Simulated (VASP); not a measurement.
# NdClO (P4/nmm) in VASP: single point with PBE+U

Aim: the single point of NdClO with PBE+U.

All numbers are computed with VASP 6.6.1; they aren't measurements. Logs are shortened: lines on timing, memory, paths and dates and some standing lists are left out, and cuts for length are marked.

## 1. The cell of the first run

The structure is tetragonal, space group P4/nmm (No. 129). The conventional cell has a = 3.960 Å, b = 3.960 Å, c = 6.982 Å, α = 90.00°, β = 90.00°, γ = 90.00°. Within 3.2 Å of Nd (site symmetry 4mm) lie 4 O at 2.45 Å and 5 Cl at 2.98 to 3.10 Å. Within 3.2 Å of O (site symmetry -4m2) lie 4 Nd at 2.45 Å and 4 O at 2.80 Å and 4 Cl at 3.15 Å. Within 4.0 Å of Cl (site symmetry 4mm) lie 6 Nd at 2.98 to 3.88 Å and 4 O at 3.15 Å and 8 Cl at 3.49 to 3.96 Å.

## 2. Single point, PBE+U, collinear spin, ferromagnetic start

INCAR

```
PREC     = Accurate       # precision mode
ENCUT    = 520            # plane-wave cutoff, eV
EDIFF    = 1E-6           # SCF threshold, eV
ISMEAR   = 0              # smearing method
SIGMA    = 0.05           # smearing width, eV
LREAL    = False          # projectors in reciprocal space
LASPH    = True           # aspherical terms in the spheres
NELM     = 150            # most SCF steps
ALGO     = Normal         # electronic algorithm
ISIF     = 2              # what is computed and relaxed
LWAVE    = False          # write WAVECAR
LCHARG   = False          # write CHGCAR
ISPIN    = 2              # spin polarisation
MAGMOM   = 1.06 1.06 -0.01 -0.01 0 0 # initial moments
LORBIT   = 11             # projections on sites
LMAXMIX  = 6              # l up to which the mixer works
LDAU     = True           # DFT+U
LDAUTYPE = 2            
LDAUL    = 3 -1 -1        # shell
LDAUU    = 5 0 0          # U, eV
LDAUJ    = 0 0 0        
LDAUPRINT= 1            
GGA      = PE             # functional
NBANDS   = 40             # bands
```

KPOINTS

```
regular mesh
0
Gamma
  5 5 3
```

POSCAR

```
NdClO
1.0
    3.9601105000      0.0000000000      0.0000000000
    0.0000000000      3.9601105000      0.0000000000
    0.0000000000      0.0000000000      6.9817422700
Nd O Cl
2 2 2
Direct
    0.5000000000      0.0000000000      0.2058000000
    0.0000000000      0.5000000000      0.7942000000
    0.0000000000      0.0000000000      0.0000000000
    0.5000000000      0.5000000000      0.0000000000
    0.5000000000      0.0000000000      0.6497000000
    0.0000000000      0.5000000000      0.3503000000
```

Potentials or basis: VASP PAW PBE potentials, release 64 (Nd, O, Cl).

On the command line:

```console
> cat potpaw_PBE.64/Nd/POTCAR potpaw_PBE.64/O/POTCAR potpaw_PBE.64/Cl/POTCAR > POTCAR
> mpirun -np 1 vasp_std > vasp.out
```

OUTCAR:

```text
PREC = Accurate
   ENCUT = 520
   EDIFF = 1E-6
   ISMEAR = 0
   LREAL = False
   LASPH = True
   NELM = 150
   ISIF = 2
   ISPIN = 2
   LORBIT = 11
   GGA = PE

 ion  position               nearest neighbor table
   1  0.500  0.000  0.206-   3 2.45   4 2.45   4 2.45   3 2.45   6 2.98   6 2.98   6 2.98   6 2.98
                             5 3.10
   2  0.000  0.500  0.794-   3 2.45   4 2.45   3 2.45   4 2.45   5 2.98   5 2.98   5 2.98   5 2.98
                             6 3.10
   3  0.000  0.000  0.000-   2 2.45   2 2.45   1 2.45   1 2.45
   4  0.500  0.500  0.000-   2 2.45   2 2.45   1 2.45   1 2.45
   5  0.500  0.000  0.650-   2 2.98   2 2.98   2 2.98   2 2.98   1 3.10
   6  0.000  0.500  0.350-   1 2.98   1 2.98   1 2.98   1 2.98   2 3.10

  LATTYP: Found a simple tetragonal cell.
 ALAT       =     3.9601105000
 C/A-ratio  =     1.7630170345

  Lattice vectors:

 A1 = (   3.9601105000,   0.0000000000,   0.0000000000)
 A2 = (   0.0000000000,   3.9601105000,   0.0000000000)
 A3 = (   0.0000000000,   0.0000000000,   6.9817422700)

Analysis of symmetry for initial positions (statically):
=====================================================================
 Subroutine PRICEL returns:
 Original cell was already a primitive cell.

 Routine SETGRP: Setting up the symmetry group for a
 simple tetragonal supercell.

 Subroutine GETGRP returns: Found 16 space group operations
 (whereof  8 operations were pure point group operations)
 out of a pool of 16 trial point group operations.

The static configuration has the point symmetry D_2d.
 The point group associated with its full space group is D_4h.

Analysis of symmetry for dynamics (positions and initial velocities):
=====================================================================
 Subroutine PRICEL returns:
 Original cell was already a primitive cell.

 Routine SETGRP: Setting up the symmetry group for a
 simple tetragonal supercell.

 Subroutine GETGRP returns: Found 16 space group operations
 (whereof  8 operations were pure point group operations)
 out of a pool of 16 trial point group operations.

The dynamic configuration has the point symmetry D_2d.
 The point group associated with its full space group is D_4h.

Analysis of structural, dynamic, and magnetic symmetry:
=====================================================================
 Subroutine PRICEL returns:
 Original cell was already a primitive cell.

 Routine SETGRP: Setting up the symmetry group for a
 simple tetragonal supercell.

 Subroutine GETGRP returns: Found 16 space group operations
 (whereof  8 operations were pure point group operations)
 out of a pool of 16 trial point group operations.

The overall configuration has the point symmetry D_2d.
 The point group associated with its full space group is D_4h.

[... 191 lines left out ...]
spin component  2

  0.0080  0.0000  0.0003  0.0000  0.0000 -0.0000 -0.0000
  0.0000  0.0061  0.0000  0.0000 -0.0000  0.0000  0.0000
  0.0003  0.0000  0.0044  0.0000  0.0000 -0.0000 -0.0000
  0.0000  0.0000  0.0000  0.0081  0.0000  0.0000  0.0000
  0.0000 -0.0000  0.0000  0.0000  0.0044 -0.0000 -0.0003
 -0.0000  0.0000 -0.0000  0.0000 -0.0000  0.0164 -0.0000
 -0.0000  0.0000 -0.0000  0.0000 -0.0003 -0.0000  0.0080

 occupancies and eigenvectors

  o =  0.0043  v =  0.0000  0.0000  0.0000  0.0000  0.0000  0.0000  0.0000 -0.0826  0.0000  0.9966  0.0000  0.0000 -0.0000 -0.0000      0.0000  0.0000  0.0000  0.0000  0.0000  0.0000  0.0000  0.0000  0.0000  0.0000  0.0000  0.0000  0.0000  0.0000
  o =  0.0043  v =  0.0000  0.0000  0.0000  0.0000  0.0000  0.0000  0.0000  0.0000 -0.0000 -0.0000 -0.0000  0.9966  0.0000  0.0826      0.0000  0.0000  0.0000  0.0000  0.0000  0.0000  0.0000  0.0000  0.0000  0.0000  0.0000  0.0000  0.0000  0.0000
  o =  0.0061  v =  0.0000  0.0000  0.0000  0.0000  0.0000  0.0000  0.0000  0.0000  1.0000  0.0000  0.0000  0.0000  0.0000  0.0000      0.0000  0.0000  0.0000  0.0000  0.0000  0.0000  0.0000  0.0000  0.0000  0.0000  0.0000  0.0000  0.0000  0.0000
  o =  0.0080  v =  0.0000  0.0000  0.0000  0.0000  0.0000  0.0000  0.0000 -0.9966  0.0000 -0.0826 -0.0000 -0.0000  0.0000  0.0000      0.0000  0.0000  0.0000  0.0000  0.0000  0.0000  0.0000  0.0000  0.0000  0.0000  0.0000  0.0000  0.0000  0.0000
  o =  0.0080  v =  0.0000  0.0000  0.0000  0.0000  0.0000  0.0000  0.0000  0.0000 -0.0000  0.0000 -0.0000 -0.0826 -0.0000  0.9966      0.0000  0.0000  0.0000  0.0000  0.0000  0.0000  0.0000  0.0000  0.0000  0.0000  0.0000  0.0000  0.0000  0.0000
  o =  0.0081  v =  0.0000  0.0000  0.0000  0.0000  0.0000  0.0000  0.0000  0.0000 -0.0000 -0.0000  1.0000 -0.0000 -0.0000  0.0000      0.0000  0.0000  0.0000  0.0000  0.0000  0.0000  0.0000  0.0000  0.0000  0.0000  0.0000  0.0000  0.0000  0.0000
  o =  0.0118  v = -0.0000  0.0000 -0.0000  1.0000 -0.0000  0.0000  0.0000  0.0000  0.0000  0.0000  0.0000  0.0000  0.0000  0.0000      0.0000  0.0000  0.0000  0.0000  0.0000  0.0000  0.0000  0.0000  0.0000  0.0000  0.0000  0.0000  0.0000  0.0000
  o =  0.0136  v =  0.8274  0.0000  0.5616 -0.0000 -0.0007 -0.0000  0.0010  0.0000  0.0000  0.0000  0.0000  0.0000  0.0000  0.0000      0.0000  0.0000  0.0000  0.0000  0.0000  0.0000  0.0000  0.0000  0.0000  0.0000  0.0000  0.0000  0.0000  0.0000
  o =  0.0136  v = -0.0010 -0.0000 -0.0007 -0.0000 -0.5616 -0.0000  0.8274  0.0000  0.0000  0.0000  0.0000  0.0000  0.0000  0.0000      0.0000  0.0000  0.0000  0.0000  0.0000  0.0000  0.0000  0.0000  0.0000  0.0000  0.0000  0.0000  0.0000  0.0000
  o =  0.0164  v =  0.0000  0.0000  0.0000  0.0000  0.0000  0.0000  0.0000  0.0000 -0.0000  0.0000  0.0000 -0.0000  1.0000  0.0000      0.0000  0.0000  0.0000  0.0000  0.0000  0.0000  0.0000  0.0000  0.0000  0.0000  0.0000  0.0000  0.0000  0.0000
  o =  0.0332  v = -0.0000 -0.0000 -0.0000  0.0000  0.0000 -1.0000 -0.0000  0.0000  0.0000  0.0000  0.0000  0.0000  0.0000  0.0000      0.0000  0.0000  0.0000  0.0000  0.0000  0.0000  0.0000  0.0000  0.0000  0.0000  0.0000  0.0000  0.0000  0.0000
  o =  0.9792  v = -0.5616  0.0000  0.8274  0.0000  0.0001 -0.0000  0.0001  0.0000  0.0000  0.0000  0.0000  0.0000  0.0000  0.0000      0.0000  0.0000  0.0000  0.0000  0.0000  0.0000  0.0000  0.0000  0.0000  0.0000  0.0000  0.0000  0.0000  0.0000
  o =  0.9792  v = -0.0001  0.0000  0.0001 -0.0000 -0.8274  0.0000 -0.5616  0.0000  0.0000  0.0000  0.0000  0.0000  0.0000  0.0000      0.0000  0.0000  0.0000  0.0000  0.0000  0.0000  0.0000  0.0000  0.0000  0.0000  0.0000  0.0000  0.0000  0.0000
  o =  0.9823  v =  0.0000  1.0000 -0.0000 -0.0000  0.0000  0.0000  0.0000  0.0000  0.0000  0.0000  0.0000  0.0000  0.0000  0.0000      0.0000  0.0000  0.0000  0.0000  0.0000  0.0000  0.0000  0.0000  0.0000  0.0000  0.0000  0.0000  0.0000  0.0000

 number of electron      53.9999991 magnetization       6.0000536

 Free energy of the ion-electron system (eV)
  ---------------------------------------------------
  ext. energy  EPLUGINS =         0.00000000
  ---------------------------------------------------
  free energy    TOTEN  =       -41.06062054 eV

  energy without entropy =      -41.06062054  energy(sigma->0) =      -41.06062054

 E-fermi :   4.7228     XC(G=0): -10.4292

 val. band max:        4.5039247297   @ k =   0.0000   0.0000   0.3333
 cond. band min:       5.9056817564   @ k =   0.0000   0.0000   0.0000
 fundamental gap:      1.4017570267
 Fermi energy:         4.7227980359

 spin component 1

 k-point     1 :       0.0000    0.0000    0.0000
  band No.  band energies     occupation
      1     -32.3371      1.00000
      2     -32.2982      1.00000
      3     -14.3212      1.00000
      4     -13.3591      1.00000
      5     -13.3591      1.00000
      6     -13.2366      1.00000
[... 493 lines left out ...]
     38       7.1577      0.00000
     39       9.2816      0.00000
 Fermi energy:         4.7227980359

 spin component 2

 k-point     1 :       0.0000    0.0000    0.0000
  band No.  band energies     occupation
      1     -30.9598      1.00000
      2     -30.9131      1.00000
      3     -13.6944      1.00000
      4     -12.4053      1.00000
      5     -12.4053      1.00000
      6     -12.2647      1.00000
[... 493 lines left out ...]
     38       9.4621      0.00000
     39       9.9413      0.00000
 [bands above 39 left out]

------------------------ aborting loop because EDIFF is reached ----------------------------------------

  FORCE on cell =-STRESS in cart. coord.  units (eV):
  Direction    XX          YY          ZZ          XY          YZ          ZX
  --------------------------------------------------------------------------------------
  -------------------------------------------------------------------------------------
  Total        0.9215728      0.9215728     -6.1287203      0.0000000      0.0000000      0.0000000
  in kB       13.4853365     13.4853365    -89.6813137      0.0000000      0.0000000      0.0000000
  external PRESSURE =     -20.9035469 kB  Pullay stress =       0.0000000 kB

 VOLUME and BASIS-vectors are now :
 -----------------------------------------------------------------------------
  energy-cutoff  :      520.00
  volume of cell :      109.49
      direct lattice vectors                 reciprocal lattice vectors
     3.960110500  0.000000000  0.000000000     0.252518206  0.000000000  0.000000000
     0.000000000  3.960110500  0.000000000     0.000000000  0.252518206  0.000000000
     0.000000000  0.000000000  6.981742270     0.000000000  0.000000000  0.143230724

 POSITION                                       TOTAL-FORCE (eV/Angst)
 -----------------------------------------------------------------------------------
      1.98006      0.00000      1.43684        -0.000000      0.000000     -4.112897
      0.00000      1.98006      5.54490        -0.000000      0.000000      4.112897
      0.00000      0.00000      0.00000        -0.000000     -0.000000      0.000000
      1.98006      1.98006      0.00000         0.000000      0.000000      0.000000
      1.98006      0.00000      4.53604        -0.000000      0.000000     -0.973086
      0.00000      1.98006      2.44570        -0.000000      0.000000      0.973086
 -----------------------------------------------------------------------------------
    total drift:                                0.000000      0.000000     -0.000000

  FREE ENERGIE OF THE ION-ELECTRON SYSTEM (eV)
  ---------------------------------------------------
  free  energy   TOTEN  =       -41.0606205381 eV

  energy  without entropy=      -41.0606205381  energy(sigma->0) =      -41.06062054

 total charge

# of ion       s       p       d       f       tot
--------------------------------------------------
    1        1.974   5.391   0.468   3.063  10.896
    2        1.974   5.391   0.468   3.063  10.896
    3        1.560   3.418   0.000   0.000   4.979
    4        1.560   3.418   0.000   0.000   4.979
    5        1.596   3.590   0.000   0.000   5.186
    6        1.596   3.590   0.000   0.000   5.186
--------------------------------------------------
tot         10.260  24.799   0.935   6.126  42.121

 magnetization (x)

# of ion       s       p       d       f       tot
--------------------------------------------------
    1       -0.015  -0.117   0.030   2.955   2.853
    2       -0.015  -0.117   0.030   2.955   2.853
    3       -0.002  -0.048   0.000   0.000  -0.050
    4       -0.002  -0.048   0.000   0.000  -0.050
    5       -0.000  -0.011   0.000   0.000  -0.011
    6       -0.000  -0.011   0.000   0.000  -0.011
--------------------------------------------------
tot         -0.034  -0.351   0.059   5.909   5.583
```

Wall time 6 min (1 thread of Intel Xeon Platinum 8488C (Sapphire Rapids), shared host); peak memory 0.3 GiB.

Results:

| Property | Result |
| --- | --- |
| Free energy | -41.0606 eV |
| Pressure | -2.1 GPa |
| Largest force | 4.113 eV/Å |
| Band gap on the k mesh | 1.40 eV (least direct gap 1.44 eV) |
| Net moment | 6.00 μB per cell |
| Site moments | Nd +2.85; O -0.05; Cl -0.01 μB |
| Valence electrons inside the program's atomic spheres | Nd 10.90; O 4.98; Cl 5.19 |

Forces in eV/Å, atoms in the order of the input:
```
Nd   0.000  0.000 -4.113
Nd   0.000  0.000  4.113
O    0.000  0.000  0.000
O    0.000  0.000  0.000
Cl   0.000  0.000 -0.973
Cl   0.000  0.000  0.973
```

Stress tensor (GPa, compression positive):
```
 1.35  0.00  0.00
 0.00  1.35  0.00
 0.00  0.00 -8.97
```

Eigenvalues of the final occupation matrices:
```csv
site,spin,trace,eigenvalues
site 1 f,1,3.01,0.01 0.01 0.01 0.03 0.98 0.98 0.98
site 1 f,2,0.06,0.00 0.00 0.01 0.01 0.01 0.01 0.02
site 2 f,1,3.01,0.01 0.01 0.01 0.03 0.98 0.98 0.98
site 2 f,2,0.06,0.00 0.00 0.01 0.01 0.01 0.01 0.02
```

Caveat: the magnetic or orbital state may not be the lowest; the stress differs along the axes, from -9 to 1 GPa; spin-orbit coupling is left out, which moves the levels of the heavy elements; forces of over 1 eV/Å act on the atoms, so gaps and moduli don't describe the material at rest.
